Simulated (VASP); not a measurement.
Level of theory: PW91 GGA, VASP's PBE PAW potentials (set 64) (plane waves; VASP).

A VASP calculation is set up with these files.

### KPOINTS
```
k-points along high-symmetry lines
15
Line-mode
Reciprocal
  0.000000   0.000000   0.000000 ! GAMMA
  0.500000   0.000000   0.500000 ! X

  0.500000   0.000000   0.500000 ! X
  0.625000   0.250000   0.625000 ! U

  0.375000   0.375000   0.750000 ! K
  0.000000   0.000000   0.000000 ! GAMMA

  0.000000   0.000000   0.000000 ! GAMMA
  0.500000   0.500000   0.500000 ! L

  0.500000   0.500000   0.500000 ! L
  0.500000   0.250000   0.750000 ! W

  0.500000   0.250000   0.750000 ! W
  0.500000   0.000000   0.500000 ! X
```

**POSCAR**
```
NbN
1
    0.0000000000     2.2115797224     2.2115797224
    2.2115797224     0.0000000000     2.2115797224
    2.2115797224     2.2115797224     0.0000000000
Nb N
1 1
Direct
  0.0000000000   0.0000000000   0.0000000000
  0.5000000000   0.5000000000   0.5000000000
```

**INCAR**
```
SYSTEM  =  NbN
PREC  =  Accurate; ENCUT  =  520; LREAL  =  F
LASPH  =  T; ICHARG  =  11
EDIFF  =  1E-7; NELM  =  100; ALGO  =  Normal
LMAXMIX  =  4
ISMEAR  =  0; SIGMA  =  0.05
GGA  =  91
LWAVE  =  F; LCHARG  =  F; LORBIT  =  11
```

POTCAR, in this order: Nb_sv N (PBE.64 set). Program: vasp_std. Read from the step before: CHGCAR.

Output

File OUTCAR:
```
 ion  position               nearest neighbor table
   1  0.000  0.000  0.000-   2 2.21   2 2.21   2 2.21   2 2.21   2 2.21   2 2.21
   2  0.500  0.500  0.500-   1 2.21   1 2.21   1 2.21   1 2.21   1 2.21   1 2.21
  LATTYP: Found a face centered cubic cell.
 ALAT       =     4.4231594448
 Subroutine PRICEL returns:
 Original cell was already a primitive cell.
 Subroutine GETGRP returns: Found 48 space group operations
The static configuration has the point symmetry O_h .
The dynamic configuration has the point symmetry O_h .
 Subroutine INISYM returns: Found 48 space group operations
   k-points           NKPTS =     90   k-points in BZ     NKDIM =     90   number of bands    NBANDS=     13
   number of dos      NEDOS =    301   number of ions     NIONS =      2
   total plane-waves  NPLWV =  13824
   dimension x,y,z NGX =    24 NGY =   24 NGZ =   24
   dimension x,y,z NGXF=    48 NGYF=   48 NGZF=   48
   ions per type =               1   1
   PREC   = accura    normal or accurate (medium, high low for compatibility)
   ISTART =      0    job   : 0-new  1-cont  2-samecut
   ICHARG =     11    charge: 1-file 2-atom 10-const
   ISPIN  =      1    spin polarized calculation?
   LNONCOLLINEAR =      F non collinear calculations
   LSORBIT =      F    spin-orbit coupling
   INIWAV =      1    electr: 0-lowe 1-rand  2-diag
   ENCUT  =  520.0 eV  38.22 Ry    6.18 a.u.   5.82  5.82  5.82*2*pi/ulx,y,z
   NELM   =    100;   NELMIN=  2; NELMDL= -5     # of ELM steps
   EDIFF  = 0.1E-06   stopping-criterion for ELM
   LREAL  =      F    real-space projection
   NLSPLINE    = F    spline interpolate recip. space projectors
   LMAXMIX     =    4 max onsite mixed and CHGCAR
   VOSKOWN=      0    Vosko Wilk Nusair interpolation
   EDIFFG = 0.1E-05   stopping-criterion for IOM
   NSW    =      0    number of steps for IOM
   NBLOCK =      1;   KBLOCK =      1    inner block; outer block
   IBRION =     -1    ionic relax: 0-MD 1-quasi-New 2-CG
   NFREE  =      0    steps in history (QN), initial steepest desc. (CG)
   ISIF   =      2    stress and relaxation
   ISYM   =      2    0-nonsym 1-usesym 2-fastsym
   TEIN   =    0.0    initial temperature
   TEBEG  =    0.0;   TEEND  =   0.0 temperature during run
...
```

OSZICAR:
```
       N       E                     dE             d eps       ncg     rms          rms(c)
DAV:   1     0.171550062710E+03    0.17155E+03   -0.10469E+04  2340   0.145E+03
DAV:   2    -0.984609676238E+01   -0.18140E+03   -0.17522E+03  2815   0.500E+02
DAV:   3    -0.184382216629E+02   -0.85921E+01   -0.82680E+01  3469   0.923E+01
DAV:   4    -0.189004161751E+02   -0.46219E+00   -0.45998E+00  3292   0.193E+01
DAV:   5    -0.189210667225E+02   -0.20651E-01   -0.20642E-01  3701   0.327E+00
DAV:   6    -0.189214255068E+02   -0.35878E-03   -0.35878E-03  3255   0.377E-01
DAV:   7    -0.189214304668E+02   -0.49600E-05   -0.49593E-05  3423   0.398E-02
DAV:   8    -0.189214305947E+02   -0.12788E-06   -0.12865E-06  2630   0.571E-03
DAV:   9    -0.189214306005E+02   -0.58121E-08   -0.38096E-08  2279   0.133E-03
   1 F= -.18921431E+02 E0= -.18921013E+02  d E =-.835515E-03
```

OUTCAR:
```
 val. band max:       12.8807139466   @ k =   0.2143   0.2143   0.2143

 cond. band min:      12.9101871078   @ k =   0.1339   0.1339   0.2679



 k-point     1 :       0.0000    0.0000    0.0000
  band No.  band energies     occupation
      1     -42.6337      2.00000
      2     -18.4106      2.00000
      3     -18.4106      2.00000
      4     -18.4106      2.00000
      5      -3.8077      2.00000
      6      10.3586      2.00000
      7      10.3586      2.00000
      8      10.3586      2.00000
      9      11.6785      2.00000
     10      11.6785      2.00000
     11      11.6785      2.00000
     12      13.4918      0.00000
     13      13.4918      0.00000

 k-point     2 :       0.0357    0.0000    0.0357
  band No.  band energies     occupation
      1     -42.6316      2.00000
      2     -18.4235      2.00000
      3     -18.4147      2.00000
      4     -18.4147      2.00000
      5      -3.7721      2.00000
      6      10.0260      2.00000
      7      10.2509      2.00000
      8      10.2509      2.00000
      9      11.6238      2.00000
     10      11.8442      2.00000
     11      11.8442      2.00000
     12      13.5097      0.00000
     13      13.8062      0.00000

 k-point     3 :       0.0714    0.0000    0.0714
  band No.  band energies     occupation
      1     -42.6255      2.00000
      2     -18.4607      2.00000
      3     -18.4266      2.00000
      4     -18.4266      2.00000
      5      -3.6691      2.00000
      6       9.3054      2.00000
      7      10.0283      2.00000
      8      10.0283      2.00000
      9      11.4677      2.00000
     10      12.2383      2.00000
     11      12.2383      2.00000
     12      13.5628      0.00000
     13      14.4437      0.00000

 k-point     4 :       0.1071    0.0000    0.1071
  band No.  band energies     occupation
      1     -42.6157      2.00000
      2     -18.5193      2.00000
      3     -18.4456      2.00000
      4     -18.4456      2.00000
...
```

The density is held fixed in this step, so its total energy and stress have no physical meaning.

The compound is NbN in the rock salt structure, the cubic δ form, which competes with hexagonal ones. It was relaxed first.
